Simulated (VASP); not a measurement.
# VASP 6.6.1 run: AgF

INCAR

```
NELM = 78
ISMEAR = -1
LASPH = .TRUE.
LREAL = .FALSE.
GGA = PE
EDIFF = 1E-7
LCHARG = .FALSE.
IBRION = -1
NBANDS = 49
SIGMA = 0.02
LWAVE = .FALSE.
ISIF = 2
PREC = Accurate
NSW = 0
ENCUT = 520
```

KPOINTS

```
KPOINTS created by Atomic Simulation Environment
0
Gamma
5 5 5
0 0 0
```

POSCAR

```
Ag F
 1.0000000000000000
     0.0000000000000000    2.8078905514999999    2.3239376654999999
     2.8078905514999999    0.0000000000000000    2.3239376654999999
     2.8078905514999999    2.8078905514999999    0.0000000000000000
 Ag  F
   1   1
Cartesian
  0.0000000000000000  0.0000000000000000  0.0000000000000000
  1.4039452757499999  1.4039452757499999  1.1619688327500000
```

The recommended PBE PAW datasets give the neutral cell 18 valence electrons.

Command

```
mpirun -np 1 vasp_std
```

OSZICAR

```
N       E                     dE             d eps       ncg     rms          rms(c)
DAV:   1     0.152770359589E+03    0.15277E+03   -0.64729E+03  1764   0.338E+02
DAV:   2     0.201758399437E+01   -0.15075E+03   -0.12832E+03  2023   0.135E+02
DAV:   3    -0.713281051131E+01   -0.91504E+01   -0.90254E+01  2200   0.319E+01
DAV:   4    -0.716040823349E+01   -0.27598E-01   -0.27590E-01  2112   0.175E+00
DAV:   5    -0.716048042943E+01   -0.72196E-04   -0.72193E-04  2160   0.903E-02    0.674E+00
DAV:   6    -0.631287059365E+01    0.84761E+00   -0.50762E-01  2096   0.571E+00    0.441E+00
DAV:   7    -0.627907148349E+01    0.33799E-01   -0.87980E-02  2016   0.145E+00    0.255E+00
DAV:   8    -0.626621425825E+01    0.12857E-01   -0.34972E-02  2056   0.692E-01    0.284E-01
DAV:   9    -0.626609829961E+01    0.11596E-03   -0.88849E-04  2088   0.110E-01    0.887E-02
DAV:  10    -0.626643688114E+01   -0.33858E-03   -0.14857E-04  2000   0.514E-02    0.776E-02
DAV:  11    -0.626641208230E+01    0.24799E-04   -0.87581E-06  2056   0.123E-02    0.163E-02
DAV:  12    -0.626641210587E+01   -0.23576E-07   -0.12760E-06  2072   0.604E-03    0.136E-02
DAV:  13    -0.626641110768E+01    0.99819E-06   -0.63268E-07  2160   0.366E-03    0.700E-04
DAV:  14    -0.626641109481E+01    0.12877E-07   -0.54801E-08  2096   0.878E-04
   1 F= -.62664111E+01 E0= -.62661571E+01  d E =-.507932E-03
```

Standard output (part)

```
POSCAR found type information on POSCAR AgF
 POSCAR found :  2 types and       2 ions
 LDA part: xc-table for (Slater+PW92), standard interpolation
 POSCAR, INCAR and KPOINTS ok, starting setup
 WAVECAR not read
 entering main loop
```

From OUTCAR

```
k-points           NKPTS =     18   k-points in BZ     NKDIM =     18   number of bands    NBANDS=     49

   NELECT =      18.0000    total number of electrons

   dimension x,y,z NGX =    28 NGY =   28 NGZ =   30
   dimension x,y,z NGXF=    56 NGYF=   56 NGZF=   60

  energy-cutoff  :      520.00
  volume of cell :       36.65
      direct lattice vectors                 reciprocal lattice vectors
     0.000000000  2.807890551  2.323937665    -0.178069619  0.178069619  0.215152070
     2.807890551  0.000000000  2.323937665     0.178069619 -0.178069619  0.215152070
     2.807890551  2.807890551  0.000000000     0.178069619  0.178069619 -0.215152070

 k-points in reciprocal lattice and weights: KPOINTS created by Atomic Simulation Env
   0.00000000  0.00000000  0.00000000       0.008
   0.20000000 -0.00000000  0.00000000       0.064
   0.40000000  0.00000000  0.00000000       0.064
   0.20000000  0.20000000  0.00000000       0.016
   0.40000000  0.20000000  0.00000000       0.064
  -0.40000000  0.20000000  0.00000000       0.064
  -0.20000000  0.20000000  0.00000000       0.032
   0.40000000  0.40000000  0.00000000       0.016
   ...

 E-fermi :   1.6740

 k-point     1 :       0.0000    0.0000    0.0000
  band No.  band energies     occupation
      1     -20.4987      2.00000
      2      -2.8938      2.00000
      3      -2.8938      2.00000
      4      -2.7141      2.00000
      5       0.0051      2.00000
      6       0.2506      2.00000
      7       1.4203      1.99999
      8       1.4203      1.99999
      9       1.5787      1.98308
     10       1.6995      0.43691
     11      15.0085      0.00000
     12      15.2121      0.00000
     13      15.2121      0.00000
     14      18.8596      0.00000
     15      18.8596      0.00000
     16      19.0632      0.00000
     17      20.4874      0.00000
     18      20.7065      0.00000
     19      21.8263      0.00000
     20      24.1217      0.00000
     21      24.1217      0.00000
     22      26.9008      0.00000
     23      29.8268      0.00000
     24      35.2018      0.00000
     25      35.2018      0.00000
     26      35.6723      0.00000
     27      37.8193      0.00000
     28      39.1647      0.00000
     29      41.1948      0.00000
     30      43.8640      0.00000
     31      44.3042      0.00000
     32      44.3042      0.00000
     33      44.7051      0.00000
     34      45.0079      0.00000
     35      45.0079      0.00000
     36      47.6638      0.00000
     37      48.9924      0.00000
     38      49.2349      0.00000
     39      49.2349      0.00000
     40      49.8059      0.00000
     41      50.3165      0.00000
     42      51.5201      0.00000
     43      52.5313      0.00000
     44      52.5313      0.00000
     45      53.1257      0.00000
     46      55.0842      0.00000
     47      55.0842      0.00000
     48      56.8821      0.00000
     49      57.6177      0.00000

 ...

  Total        1.0177743      1.0177743      0.6029359      0.0000000     -0.0000000      0.0000000
  in kB       44.4986915     44.4986915     26.3613059      0.0000000     -0.0000000      0.0000000
  external PRESSURE =      38.4528963 kB  Pullay stress =       0.0000000 kB

 POSITION                                       TOTAL-FORCE (eV/Angst)
 -----------------------------------------------------------------------------------
      0.00000      0.00000      0.00000        -0.000000     -0.000000      0.000000
      1.40395      1.40395      1.16197         0.000000      0.000000      0.000000
 -----------------------------------------------------------------------------------
    total drift:                               -0.000003     -0.000003     -0.000007

  FREE ENERGIE OF THE ION-ELECTRON SYSTEM (eV)
  ---------------------------------------------------
  free  energy   TOTEN  =        -6.2664110948 eV

  energy  without entropy=       -6.2659031630  energy(sigma->0) =       -6.26615713
```

It converged. Results: gap between bands v and c on the k mesh 0.09 eV; least direct gap on the k mesh 0.12 eV; pressure 3.8 GPa. Band v is the last that the valence electrons fill when counted band by band, and c is the next.

These settings aren't sound, so the numbers aren't properties of the crystal.

On sound settings PBE gives a gap of 0.02 eV on its mesh and a pressure of 3.9 GPa for the intended cell.

The run took about 24 s on one core of a shared host (Intel Xeon Platinum 8488C) and held 0.17 GiB at most.
